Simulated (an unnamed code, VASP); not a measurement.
# Cross-check of SnO2 (rutile SnO2, size series) between VASP and the unnamed code, part 2 of 2

One calculation is typed for both programs; each brings its own data sets. How far apart do they land? Of the first pair: The structure shown is the start of the unnamed-code relaxation below; VASP solves that cell, so the two are compared at the walk's first step.

VASP 6.6.1 and the unnamed code.

So far. Step 3 (VASP: single point, RPBE, start cell, pair 1): The run ends at a pressure of 15.81 GPa, with forces up to 0.31 eV/Å.

### Step 6. VASP: single point, RPBE, relaxed cell, pair 2

Level of this step: RPBE; plane waves and PAW (Sn_d, O) (VASP).

The same cell, functional and mesh now go to VASP, with its own data sets.

The input, INCAR:

```
SYSTEM = SnO2
PREC = Accurate
ENCUT = 600
EDIFF = 1E-06
NELM = 120
ISMEAR = 0
SIGMA = 0.01
LREAL = Auto
ALGO = Normal
GGA = RP
NBANDS = 368
LORBIT = 11
LWAVE = .FALSE.
LCHARG = .FALSE.
ISIF = 2
LASPH = .TRUE.
GGA_COMPAT = .FALSE.
EFERMI = MIDGAP
NCORE = 2
```

The input, POSCAR:

```
SnO2
1.0
    9.7382600000      0.0000000000      0.0000000000
    0.0000000000      9.7382600000      0.0000000000
    0.0000000000      0.0000000000      9.7584300000
Sn O
24 48
Direct
    0.0000000000      0.0000000000      0.0000000000
    0.2500000000      0.2500000000      0.1666666667
    0.0000000000      0.0000000000      0.3333333333
    0.2500000000      0.2500000000      0.5000000000
    0.0000000000      0.0000000000      0.6666666667
    0.2500000000      0.2500000000      0.8333333333
    0.0000000000      0.5000000000      0.0000000000
    0.2500000000      0.7500000000      0.1666666667
    0.0000000000      0.5000000000      0.3333333333
    0.2500000000      0.7500000000      0.5000000000
    0.0000000000      0.5000000000      0.6666666667
    0.2500000000      0.7500000000      0.8333333333
    0.5000000000      0.0000000000      0.0000000000
    0.7500000000      0.2500000000      0.1666666667
    0.5000000000      0.0000000000      0.3333333333
    0.7500000000      0.2500000000      0.5000000000
    0.5000000000      0.0000000000      0.6666666667
    0.7500000000      0.2500000000      0.8333333333
    0.5000000000      0.5000000000      0.0000000000
    0.7500000000      0.7500000000      0.1666666667
    0.5000000000      0.5000000000      0.3333333333
    0.7500000000      0.7500000000      0.5000000000
    0.5000000000      0.5000000000      0.6666666667
    0.7500000000      0.7500000000      0.8333333333
    0.1535100000      0.1535100000      0.0000000000
    0.3464900000      0.3464900000      0.0000000000
    0.0964900000      0.4035100000      0.1666666667
    0.4035100000      0.0964900000      0.1666666667
    0.1535100000      0.1535100000      0.3333333333
    0.3464900000      0.3464900000      0.3333333333
    0.0964900000      0.4035100000      0.5000000000
    0.4035100000      0.0964900000      0.5000000000
    0.1535100000      0.1535100000      0.6666666667
    0.3464900000      0.3464900000      0.6666666667
    0.0964900000      0.4035100000      0.8333333333
    0.4035100000      0.0964900000      0.8333333333
    0.1535100000      0.6535100000      0.0000000000
    0.3464900000      0.8464900000      0.0000000000
    0.0964900000      0.9035100000      0.1666666667
    0.4035100000      0.5964900000      0.1666666667
    0.1535100000      0.6535100000      0.3333333333
    0.3464900000      0.8464900000      0.3333333333
    0.0964900000      0.9035100000      0.5000000000
    0.4035100000      0.5964900000      0.5000000000
    0.1535100000      0.6535100000      0.6666666667
    0.3464900000      0.8464900000      0.6666666667
    0.0964900000      0.9035100000      0.8333333333
    0.4035100000      0.5964900000      0.8333333333
    0.6535100000      0.1535100000      0.0000000000
    0.8464900000      0.3464900000      0.0000000000
    0.5964900000      0.4035100000      0.1666666667
    0.9035100000      0.0964900000      0.1666666667
    0.6535100000      0.1535100000      0.3333333333
    0.8464900000      0.3464900000      0.3333333333
    0.5964900000      0.4035100000      0.5000000000
    0.9035100000      0.0964900000      0.5000000000
    0.6535100000      0.1535100000      0.6666666667
    0.8464900000      0.3464900000      0.6666666667
    0.5964900000      0.4035100000      0.8333333333
    0.9035100000      0.0964900000      0.8333333333
    0.6535100000      0.6535100000      0.0000000000
    0.8464900000      0.8464900000      0.0000000000
    0.5964900000      0.9035100000      0.1666666667
    0.9035100000      0.5964900000      0.1666666667
    0.6535100000      0.6535100000      0.3333333333
    0.8464900000      0.8464900000      0.3333333333
    0.5964900000      0.9035100000      0.5000000000
    0.9035100000      0.5964900000      0.5000000000
    0.6535100000      0.6535100000      0.6666666667
    0.8464900000      0.8464900000      0.6666666667
    0.5964900000      0.9035100000      0.8333333333
    0.9035100000      0.5964900000      0.8333333333
```

The input, KPOINTS:

```
Automatic mesh
0
Gamma
1 1 1
0 0 0
```

The projector-augmented-wave data sets are Sn_d and O (PBE family, release 64).

Launch:

```bash
mpirun -np 8 vasp_gam
```

Log:

```text
[banner, memory and clock lines left out]
running    8 mpi-ranks, on    1 nodes
[...]
[... a notice as in an earlier step ...]

 LDA part: xc-table for (Slater+PW92), standard interpolation
 POSCAR, INCAR and KPOINTS ok, starting setup
[...]
entering main loop
       N       E                     dE             d eps       ncg     rms          rms(c)
DAV:   1     0.187367742093E+05    0.18737E+05   -0.27032E+05   792   0.329E+03
DAV:   2     0.470898515411E+04   -0.14028E+05   -0.13442E+05   736   0.100E+03
DAV:   3     0.221470493776E+03   -0.44875E+04   -0.41854E+04   848   0.398E+02
DAV:   4    -0.452286807076E+03   -0.67376E+03   -0.65488E+03   840   0.166E+02
[...]
DAV:  15    -0.419016621950E+03   -0.52749E-05   -0.40658E-06   664   0.460E-03    0.323E-03
DAV:  16    -0.419016624094E+03   -0.21443E-05   -0.89984E-07   440   0.237E-03    0.464E-04
DAV:  17    -0.419016624078E+03    0.16051E-07   -0.45186E-07   440   0.173E-03
   1 F= -.41901662E+03 E0= -.41901662E+03  d E =0.000000E+00
```

From OUTCAR (step 6):

```text
  Total        1.1755659      1.1755659      2.2682547      0.0000000      0.0000000      0.0000000
  in kB        2.0352366      2.0352366      3.9269893      0.0000000      0.0000000      0.0000000
  external PRESSURE =       2.6658208 kB  Pullay stress =       0.0000000 kB

 POSITION                                       TOTAL-FORCE (eV/Angst)
 -----------------------------------------------------------------------------------
      0.00000      0.00000      0.00000        -0.000000      0.000000      0.000000
      2.43457      2.43457      1.62641        -0.000000      0.000000      0.000000
      0.00000      0.00000      3.25281        -0.000000     -0.000000      0.000000
      2.43457      2.43457      4.87922        -0.000000     -0.000000     -0.000000
      0.00000      0.00000      6.50562        -0.000000      0.000000      0.000000
      2.43457      2.43457      8.13202        -0.000000      0.000000      0.000000
      0.00000      4.86913      0.00000        -0.000000     -0.000000     -0.000000
      2.43457      7.30370      1.62641        -0.000000     -0.000000     -0.000000
      0.00000      4.86913      3.25281        -0.000000      0.000000     -0.000000
      2.43457      7.30370      4.87922        -0.000000      0.000000     -0.000000
      0.00000      4.86913      6.50562        -0.000000     -0.000000     -0.000000
      2.43457      7.30370      8.13202        -0.000000      0.000000     -0.000000
      4.86913      0.00000      0.00000        -0.000000      0.000000      0.000000
      7.30370      2.43457      1.62641        -0.000000     -0.000000      0.000000
[...]
-----------------------------------------------------------------------------------
    total drift:                               -0.000000      0.000000     -0.000000

  FREE ENERGIE OF THE ION-ELECTRON SYSTEM (eV)
  ---------------------------------------------------
  free  energy   TOTEN  =      -419.0166240781 eV

  energy  without entropy=     -419.0166240781  energy(sigma->0) =     -419.01662408

[... 3 further parts left out ...]
[key lines of the parts left out:]
E-fermi :   5.7234
```

The run ends at a pressure of 0.27 GPa, with forces up to 0.017 eV/Å.

### Step 7. Comparison

What differs besides the data sets and the points named for the pairs above, as far as they apply: the cutoff is 420 eV in the unnamed code and 600 eV in VASP (PREC = Accurate, projectors in real space). Total energies have different zeros and are not compared.

The two programs side by side:

```
              quantity  unnamed  VASP  difference
        pressure (GPa)    0.02   0.27       -0.25
gap on the k mesh (eV)   0.549  0.538      +0.011
```

The largest component of a force difference here is 12 meV/Å. A gap on the mesh is an upper bound, since the band edges may lie between its points.

### Step 8. What came out

```json
{"r.m.s. force difference (single point, RPBE, start cell, pair 1)": "12 meV/Å", "difference in gap on the k mesh (single point, RPBE, relaxed cell, pair 2)": "0.011 eV", "r.m.s. force difference (single point, RPBE, relaxed cell, pair 2)": "8.1 meV/Å"}
```

In words: The r.m.s. force difference is 12 meV/Å (single point, RPBE, start cell, pair 1), at about the 12 meV/Å picked in this series as the mark of a large difference. Such differences can come from data sets, numerical settings and the points named under the comparisons, not from the functional's error against experiment.

[Lines on the potential files, build, host, timing and source positions are cut from VASP's logs without a mark.]

[Logs are printed without paths, hosts, clocks, repeated set-up lines and the standing remarks that a program may print on its own settings, such as how far it seeks lower states.]

[Hosts, paths, dates, database ids (printed as entryN), source tags and the programs' standing remarks are cut or masked in the printed files.]

[VASP runs that did not converge can be left out without a line of their own.]
